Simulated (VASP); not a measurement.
Input for VASP

INCAR:
```
SYSTEM = BAs
PREC = Accurate
ENCUT = 520
EDIFF = 1E-6
NELM = 40
ALGO = Normal
LREAL = .FALSE.
LASPH = .TRUE.
ISMEAR = 0
SIGMA = 0.05
GGA = PE
LMAXMIX = 4
LWAVE = .FALSE.
LCHARG = .FALSE.
ISIF = 2
```

KPOINTS:
```
Automatic mesh
0
Gamma
7 7 7
0 0 0
```

### POSCAR
```
BAs
1
    0.0000000000     2.3900000000     2.3900000000
    2.3900000000     0.0000000000     2.3900000000
    2.3900000000     2.3900000000     0.0000000000
B As
1 2
Direct
  0.0000000000   0.0000000000   0.0000000000
  0.2500000000   0.2500000000   0.2500000000
  0.2700000000   0.2700000000   0.2700000000
```

POTCAR, in this order: B As (PBE.64 set). Program: vasp_std.

The run wrote:

### standard output
```
 POSCAR found type information on POSCAR B As
 POSCAR found :  2 types and       3 ions
 Reading from existing POTCAR
 Reading from existing POTCAR
 LDA part: xc-table for (Slater+PW92), standard interpolation

 -----------------------------------------------------------------------------
|                                                                             |
|           W    W    AA    RRRRR   N    N  II  N    N   GGGG   !!!           |
|           W    W   A  A   R    R  NN   N  II  NN   N  G    G  !!!           |
|           W    W  A    A  R    R  N N  N  II  N N  N  G       !!!           |
|           W WW W  AAAAAA  RRRRR   N  N N  II  N  N N  G  GGG   !            |
|           WW  WW  A    A  R   R   N   NN  II  N   NN  G    G                |
|           W    W  A    A  R    R  N    N  II  N    N   GGGG   !!!           |
|                                                                             |
|     The distance between some ions is very small. Please check the          |
|     nearest-neighbor list in the OUTCAR file.                               |
|     I HOPE YOU KNOW WHAT YOU ARE DOING!                                     |
|                                                                             |
 -----------------------------------------------------------------------------

 POSCAR, INCAR and KPOINTS ok, starting setup
 WAVECAR not read
 entering main loop
       N       E                     dE             d eps       ncg     rms          rms(c)
DAV:   1     0.192733400632E+04    0.19273E+04   -0.67580E+03   880   0.119E+03
DAV:   2     0.187329068098E+04   -0.54043E+02   -0.51428E+02  1292   0.194E+02
DAV:   3     0.186953164375E+04   -0.37590E+01   -0.33732E+01  1084   0.487E+01
DAV:   4     0.186932159681E+04   -0.21005E+00   -0.20201E+00  1136   0.107E+01
DAV:   5     0.186930886645E+04   -0.12730E-01   -0.12537E-01  1174   0.223E+00    0.180E+02
DAV:   6     0.187534036924E+04    0.60315E+01   -0.62763E+00   944   0.181E+01    0.114E+02
DAV:   7     0.187795431085E+04    0.26139E+01   -0.28935E+00   918   0.175E+01    0.899E+00
DAV:   8     0.187799361867E+04    0.39308E-01   -0.32427E-01   906   0.569E+00    0.266E+00
DAV:   9     0.187804212863E+04    0.48510E-01   -0.11649E-01   924   0.308E+00    0.158E+00
DAV:  10     0.187804138812E+04   -0.74050E-03   -0.56723E-03   924   0.749E-01    0.588E-01
DAV:  11     0.187804172036E+04    0.33223E-03   -0.35581E-04   916   0.190E-01    0.263E-01
DAV:  12     0.187804171632E+04   -0.40337E-05   -0.66436E-05   980   0.630E-02    0.524E-02
DAV:  13     0.187804171759E+04    0.12675E-05   -0.16480E-05   946   0.258E-02    0.241E-02
DAV:  14     0.187804171687E+04   -0.72417E-06   -0.54940E-06   674   0.120E-02
   1 F= 0.18780417E+04 E0= 0.18780428E+04  d E =-.224591E-02
```

OUTCAR:
```
------------------------ aborting loop because EDIFF is reached ----------------------------------------
  FORCE on cell =-STRESS in cart. coord.  units (eV):
  Direction    XX          YY          ZZ          XY          YZ          ZX
  --------------------------------------------------------------------------------------
  Total      730.2711605    730.2711605    730.2711605    721.9545176    721.9545176    721.9545176
  in kB    42851.9938497  42851.9938497  42851.9938497  42363.9768647  42363.9768647  42363.9768647
  external PRESSURE =   42851.9938497 kB  Pullay stress =       0.0000000 kB
  volume of cell :       27.30
      direct lattice vectors                 reciprocal lattice vectors
     0.000000000  2.390000000  2.390000000    -0.209205021  0.209205021  0.209205021
     2.390000000  0.000000000  2.390000000     0.209205021 -0.209205021  0.209205021
     2.390000000  2.390000000  0.000000000     0.209205021  0.209205021 -0.209205021
  FREE ENERGIE OF THE ION-ELECTRON SYSTEM (eV)
  ---------------------------------------------------
  free  energy   TOTEN  =      1878.0417168680 eV

  energy  without entropy=     1878.0439627818  energy(sigma->0) =     1878.04283982
```
(Selected blocks of OUTCAR.)

Question: Read the log: what went wrong, and how is it fixed?

Answer: The cause: one atom is typed twice, on or next to the same site. The run ends without an error. To mend it, correct POSCAR.
### POSCAR
```
BAs
1
    0.0000000000     2.3900000000     2.3900000000
    2.3900000000     0.0000000000     2.3900000000
    2.3900000000     2.3900000000     0.0000000000
B As
1 1
Direct
  0.0000000000   0.0000000000   0.0000000000
  0.2500000000   0.2500000000   0.2500000000
```
The mended run (PBE GGA, plane waves, VASP's PBE PAW potentials (set 64)) converges, and its OSZICAR ends with
```
   1 F= -.11400988E+02 E0= -.11400988E+02  d E =-.101192E-11
```

In the faulty run, the extra As atom makes the electron count odd (13), which without spin polarisation forces a metal. The mended cell has 8 electrons and a gap.
